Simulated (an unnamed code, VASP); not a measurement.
# SrMgNCl: VASP beside the unnamed code, part 2 of 2

Aim: how closely do two programs agree when they are given the same cell, functional and k mesh? The cell is generated by rule, not measured, and may not be a known phase. Of the first pair: The two relaxations start from unlike cells of this crystal (the structure described is the unnamed code's start), so only their ends are compared.

VASP 6.6.1 and the unnamed code.

So far: Starting point; VASP: relaxation of cell and atoms, PBE, pair 1; the unnamed code: relaxation of cell and atoms, PBE, pair 1; Side by side.

## Step 5: VASP: relaxation of cell and atoms, PBE, pair 2

Level of this step: PBE; plane waves and PAW (Mg, Sr_sv, N, Cl); invented cell (VASP).

The relaxed volume is the usual yardstick between codes: in a stiff, nearly cubic crystal its relative difference is about their pressure difference at one cell divided by the bulk modulus. Its start cell is another than that of the pair before, and may be another structure of the material.

The input, INCAR:

```
SYSTEM = SrMgNCl
PREC = Accurate
ENCUT = 600
EDIFF = 1E-07
NELM = 120
ISMEAR = 0
SIGMA = 0.02
LREAL = .FALSE.
ALGO = Normal
GGA = PE
NBANDS = 18
LORBIT = 11
LWAVE = .FALSE.
LCHARG = .FALSE.
ISIF = 3
IBRION = 2
NSW = 80
EDIFFG = -0.005
LASPH = .TRUE.
GGA_COMPAT = .FALSE.
NELMIN = 4
EFERMI = MIDGAP
KPAR = 2
```

The input, POSCAR:

```
SrMgNCl
1.0
    1.8051540000      1.0422050000      6.6124760000
   -1.8051540000      1.0422050000      6.6124760000
    0.0000000000     -2.0844140000      6.6124750000
Mg Sr N Cl
1 1 1 1
Direct
    0.2240252564      0.2240252564      0.2240253063
    0.7720074115      0.7720074115      0.7720074614
    0.5111082032      0.5111082032      0.5111082531
    0.9928590371      0.9928590371      0.9928590870
```

The input, KPOINTS:

```
Automatic mesh
0
Gamma
9 9 9
0 0 0
```

Potentials, in the order of the species: Mg, Sr_sv, N and Cl (PBE family, release 64).

Command:

```
mpirun -np 2 vasp_std
```

Numbers of over 12 decimals in the logs are rounded to 6 here.

Log:

```text
[... set-up lines as in an earlier step ...]
 entering main loop
       N       E                     dE             d eps       ncg     rms          rms(c)
DAV:   1     0.128856303208E+03    0.12886E+03   -0.12309E+04  3060   0.132E+03
DAV:   2    -0.127786905310E+02   -0.14163E+03   -0.13799E+03  4038   0.261E+02
DAV:   3    -0.221013258944E+02   -0.93226E+01   -0.92902E+01  5222   0.639E+01
DAV:   4    -0.222280270971E+02   -0.12670E+00   -0.12659E+00  4320   0.670E+00
[...]
DAV:  14    -0.181167000148E+02   -0.10975E-05   -0.92967E-06  4254   0.177E-02    0.586E-03
DAV:  15    -0.181167000630E+02   -0.48182E-07   -0.11989E-06  3624   0.751E-03    0.150E-03
DAV:  16    -0.181166999975E+02    0.65470E-07   -0.81203E-08  2360   0.180E-03
   1 F= -.18116700E+02 E0= -.18116700E+02  d E =-.181167E+02
[...]
2 F= -.18116941E+02 E0= -.18116941E+02  d E =-.241458E-03
[...]
3 F= -.18116979E+02 E0= -.18116979E+02  d E =-.279060E-03
[...]
4 F= -.18117024E+02 E0= -.18117024E+02  d E =-.446975E-04
 trial-energy change:   -0.000045  1 .order   -0.000044   -0.000093    0.000004
 step:   1.0723(harm=  1.0723)  dis= 0.00116  next Energy=   -18.117024 (dE=-0.445E-04)
 reached required accuracy - stopping structural energy minimisation
```

OUTCAR, selected parts (step 5):

```text
  Total        0.0021875      0.0021875      0.0030974      0.0000000      0.0000000      0.0000000
  in kB        0.0469523      0.0469524      0.0664831      0.0000000      0.0000000      0.0000000
  external PRESSURE =       0.0534626 kB  Pullay stress =       0.0000000 kB

 POSITION                                       TOTAL-FORCE (eV/Angst)
 -----------------------------------------------------------------------------------
      0.00000     -0.00000      4.43822         0.000000      0.000000     -0.000248
      0.00000     -0.00000     15.29541         0.000000      0.000000     -0.001976
      0.00000     -0.00000     10.13526         0.000000      0.000000     -0.002519
      0.00000     -0.00000     19.67673         0.000000     -0.000000      0.004743
 -----------------------------------------------------------------------------------
    total drift:                                0.000000      0.000240     -0.000088

  FREE ENERGIE OF THE ION-ELECTRON SYSTEM (eV)
  ---------------------------------------------------
  free  energy   TOTEN  =       -18.1170237547 eV

  energy  without entropy=      -18.1170237547  energy(sigma->0) =      -18.11702375

[... 1 part as in an earlier step ...]

[... 3 further parts left out ...]
[key lines of the parts left out:]
E-fermi :   4.0127
```

## Step 6: unnamed code: relaxation of cell and atoms, PBE, pair 2

The same cell, functional, mesh and smearing now go to the unnamed code, which takes its cutoff from its data sets.

The cell is taken from a series of runs on this material, whose earlier steps may have relaxed, scaled, displaced or heated it; both programs get it as it stands.

The input, input.yaml:

```yaml
crystal:
  lattice:
    - [1.8051543473, 1.0422046189, 6.6124757051]
    - [-1.8051543473, 1.0422046189, 6.6124757051]
    - [0.0, -2.0844144261, 6.6124748874]
  atoms:
    - { symbol: Mg, position: [0.2240252839, 0.2240252839, 0.2240252839] }
    - { symbol: Sr, position: [0.7720074387, 0.7720074387, 0.7720074387] }
    - { symbol: "N", position: [0.5111082384, 0.5111082384, 0.5111082384] }
    - { symbol: Cl, position: [-0.007140961, -0.007140961, -0.007140961] }
kpoints:
  mp_grid: { grid: [9, 9, 9] }
hamiltonian:
  xc: pbe
  pseudopotentials: { kind: nc }
scf:
  occupations: { method: gaussian, width: 0.02 }
output:
  forces: true
  stress: true
  eigenvalues: true
  write_density: true
  write_potential: true
  elf: true
  volumetric_format: npy
relax:
  adjacent_minimum: "off"
  f_tol: 0.005
  max_steps: 80
  cell: { stress_tol: 0.05 }
```

Command:

```
dft run input.yaml --threads 8 --pin off --max-ram 14336MiB --backend cpu --events-out ev --progress --plain --runs-dir out
```

Log:

```text
[...]
Crystal: 4 atoms, lattice volume = 74.642 Å³
Basis set: ecut = 1240 eV, 7447 PW (Γ), FFT grids on a1−a2, a2, −a2+a3, exchange–correlation on 90×160×90 points (8 copies of the dense FFT grid, shifted against one another)
Bands: 20, of which v1, the nominal top of the filled ones, is band 16 counted from 1 (15 counted from 0)
Symmetry: 6 space group operations
[...]
cell:  # Å, volume = 74.6463 Å³
    - [1.806232, 1.042827, 6.604969]
    - [-1.806232, 1.042827, 6.604969]
    - [0, -2.085658, 6.604968]
  atoms:
    - { symbol: Mg, position: [0.223966, 0.223966, 0.223966] }
    - { symbol: Sr, position: [0.771776, 0.771776, 0.771776] }
    - { symbol: N, position: [0.511098, 0.511098, 0.511098] }
    - { symbol: Cl, position: [-0.00684023, -0.00684023, -0.00684023] }
[key lines of the parts left out:]
SCF converged after 6 iterations
Free energy (F): -3293.357252 eV
Fermi energy:    8.214034 eV
P = ⅓ Tr σ = -0.0108 GPa (-0.108 kbar)
```

The job ended after 33 s (8 threads of Intel Xeon Platinum 8488C (Sapphire Rapids), shared host; peak memory 1.1 GiB).

## Step 7: Comparison

What differs besides the data sets and the points named for the pairs above, as far as they apply: the data sets hold 32 valence electrons in the unnamed code (on norm-conserving files, of PseudoDojo where its log says so) and 24 in VASP. Total energies have different zeros and are not compared.

The two programs side by side:

```
                                         quantity  unnamed  VASP  difference
                                      volume (Å³)   74.65  74.64     +0.00 %
edge a after relaxation, in the typed setting (Å)   6.926  6.927     -0.01 %
```

## Step 8: VASP: relaxation of cell and atoms, PBE, pair 3

The relaxed volume is the usual yardstick between codes: in a stiff, nearly cubic crystal its relative difference is about their pressure difference at one cell divided by the bulk modulus.

Changes to INCAR since step 5:

```diff
@@ -6,3 +6,3 @@
 ISMEAR = 0
-SIGMA = 0.02
+SIGMA = 0.01
 LREAL = .FALSE.
```

The input, POSCAR:

```
SrMgNCl
1.0
    1.8062320000      1.0428270000      6.6049690000
   -1.8062320000      1.0428270000      6.6049690000
    0.0000000000     -2.0856580000      6.6049680000
Mg Sr N Cl
1 1 1 1
Direct
    0.2239664256      0.2239664256      0.2239664755
    0.7717755851      0.7717755851      0.7717756350
    0.5110981435      0.5110981435      0.5110981934
    0.9931597793      0.9931597793      0.9931598292
```

KPOINTS is that of step 5.

Command:

```
mpirun -np 2 vasp_std
```

Log:

```text
[... set-up lines as in an earlier step ...]
 entering main loop
       N       E                     dE             d eps       ncg     rms          rms(c)
DAV:   1     0.128171494074E+03    0.12817E+03   -0.12384E+04  3060   0.132E+03
DAV:   2    -0.129471436690E+02   -0.14112E+03   -0.13746E+03  4026   0.264E+02
DAV:   3    -0.221088175625E+02   -0.91617E+01   -0.91327E+01  5204   0.638E+01
DAV:   4    -0.222264607872E+02   -0.11764E+00   -0.11755E+00  4290   0.648E+00
[...]
DAV:  14    -0.181167593029E+02   -0.11482E-05   -0.88088E-06  4272   0.174E-02    0.601E-03
DAV:  15    -0.181167593421E+02   -0.39180E-07   -0.11270E-06  3600   0.738E-03    0.147E-03
DAV:  16    -0.181167592795E+02    0.62525E-07   -0.73789E-08  2426   0.176E-03
   1 F= -.18116759E+02 E0= -.18116759E+02  d E =-.181168E+02
[... from here on, the cycles between the ionic steps are left out ...]
   2 F= -.18116958E+02 E0= -.18116958E+02  d E =-.199181E-03
   3 F= -.18116994E+02 E0= -.18116994E+02  d E =-.234497E-03
   4 F= -.18117019E+02 E0= -.18117019E+02  d E =-.251172E-04
   5 F= -.18117019E+02 E0= -.18117019E+02  d E =-.256411E-04
   6 F= -.18117019E+02 E0= -.18117019E+02  d E =-.254891E-04
   7 F= -.18117021E+02 E0= -.18117021E+02  d E =-.217467E-05
 trial-energy change:   -0.000002  1 .order   -0.000003   -0.000003   -0.000002
 step:   4.2749(harm=  4.2749)  dis= 0.00104  next Energy=   -18.117025 (dE=-0.570E-05)
 reached required accuracy - stopping structural energy minimisation
```

From OUTCAR (step 8):

```text
  Total       -0.0019945     -0.0019945     -0.0022042      0.0000000     -0.0000000      0.0000000
  in kB       -0.0427897     -0.0427896     -0.0472873      0.0000000     -0.0000000      0.0000000
  external PRESSURE =      -0.0442889 kB  Pullay stress =       0.0000000 kB

 POSITION                                       TOTAL-FORCE (eV/Angst)
 -----------------------------------------------------------------------------------
      0.00000     -0.00000      4.43791         0.000000     -0.000000      0.003505
      0.00000     -0.00000     15.29931         0.000000     -0.000000      0.000659
      0.00000     -0.00000     10.13789        -0.000000      0.000000     -0.000041
      0.00000     -0.00000     19.68551         0.000000      0.000000     -0.004124
 -----------------------------------------------------------------------------------
    total drift:                                0.000000      0.000237      0.000086

  FREE ENERGIE OF THE ION-ELECTRON SYSTEM (eV)
  ---------------------------------------------------
  free  energy   TOTEN  =       -18.1170214405 eV

  energy  without entropy=      -18.1170214405  energy(sigma->0) =      -18.11702144

[... 2 parts as in an earlier step ...]

[... 2 further parts left out ...]
[key lines of the parts left out:]
E-fermi :   4.0061
```

## Step 9: unnamed code: relaxation of cell and atoms, PBE, pair 3

The same cell, functional and mesh now go to the unnamed code, which takes its cutoff from its data sets.

The cell is taken from a series of runs on this material, whose earlier steps may have relaxed, scaled, displaced or heated it; both programs get it as it stands.

The input, input.yaml:

```yaml
crystal:
  lattice:
    - [1.8062317159, 1.04282664, 6.6049688696]
    - [-1.8062317159, 1.04282664, 6.6049688696]
    - [0.0, -2.0856584623, 6.6049680514]
  atoms:
    - { symbol: Mg, position: [0.2239664627, 0.2239664627, 0.2239664627] }
    - { symbol: Sr, position: [0.7717755884, 0.7717755884, 0.7717755884] }
    - { symbol: "N", position: [0.5110981743, 0.5110981743, 0.5110981743] }
    - { symbol: Cl, position: [-0.0068402253, -0.0068402253, -0.0068402253] }
kpoints:
  mp_grid: { grid: [9, 9, 9] }
hamiltonian:
  xc: pbe
  pseudopotentials: { kind: nc }
scf:
  occupations: { method: fixed }
output:
  forces: true
  stress: true
  eigenvalues: true
relax:
  adjacent_minimum: "off"
  f_tol: 0.001
  max_steps: 60
  cell: { stress_tol: 0.01 }
```

Command:

```
dft run input.yaml --threads 8 --pin off --max-ram 14336MiB --backend cpu --events-out ev --progress --plain --runs-dir out
```

Log:

```text
[...]
Crystal: 4 atoms, lattice volume = 74.646 Å³
Basis set: ecut = 1240 eV, 7435 PW (Γ), FFT grids on a1−a3, a2−a3, a3, exchange–correlation on 90×90×160 points (8 copies of the dense FFT grid, shifted against one another)
Bands: 20, of which v1, the nominal top of the filled ones, is band 16 counted from 1 (15 counted from 0)
Symmetry: 6 space group operations
[...]
cell:  # Å, volume = 74.6398 Å³
    - [1.805967, 1.042674, 6.606328]
    - [-1.805967, 1.042674, 6.606328]
    - [0, -2.085353, 6.606327]
  atoms:
    - { symbol: Mg, position: [0.223961, 0.223961, 0.223961] }
    - { symbol: Sr, position: [0.771782, 0.771782, 0.771782] }
    - { symbol: N, position: [0.511077, 0.511077, 0.511077] }
    - { symbol: Cl, position: [-0.00681963, -0.00681963, -0.00681963] }
[key lines of the parts left out:]
SCF converged after 10 iterations
Free energy (F): -3293.357255 eV
Fermi energy:    7.153187 eV
P = ⅓ Tr σ = 0.0002 GPa (0.002 kbar)
```

Run time: 31 s. Hardware: 8 threads of Intel Xeon Platinum 8488C (Sapphire Rapids), shared host; peak memory 1.1 GiB.

## Step 10: Differences

What differs besides the data sets and the points named for the pairs above, as far as they apply: fixed occupations in the unnamed code, narrow Gaussian smearing in VASP; the data sets hold 32 valence electrons in the unnamed code (on norm-conserving files, of PseudoDojo where its log says so) and 24 in VASP. Total energies have different zeros and are not compared.

Compared:

```
                                         quantity  unnamed  VASP  difference
                                      volume (Å³)   74.64  74.68     -0.06 %
edge a after relaxation, in the typed setting (Å)   6.928  6.929     -0.03 %
```

## Step 11: Outcome

```
difference in edge a after relaxation, in the typed setting (relaxation of cell and atoms, PBE, pair 1) : 0.071 %
difference in edge a after relaxation, in the typed setting (relaxation of cell and atoms, PBE, pair 2) : -0.014 %
difference in volume (relaxation of cell and atoms, PBE, pair 3)                                        : -0.056 %
```

The difference in edge a after relaxation, in the typed setting is 0.071 % (relaxation of cell and atoms, PBE, pair 1), within the 1.2 % picked in this series as the mark of a large difference, as far as the stopping tolerances let one tell. The data sets hold unlike numbers of valence electrons (32 in the unnamed code and 24 in VASP), so part of the differences may come from the potentials. How closely two codes agree says nothing of how well the functional describes the real material.

[Lines on the potential files, build, host, timing and source positions are cut from VASP's logs without a mark.]

[Logs are printed without paths, hosts, clocks, repeated set-up lines and the standing remarks that a program may print on its own settings, such as how far it seeks lower states.]

[Hosts, paths, dates, database ids (printed as entryN), source tags and the programs' standing remarks are cut or masked in the printed files.]

[VASP runs that did not converge can be left out without a line of their own.]
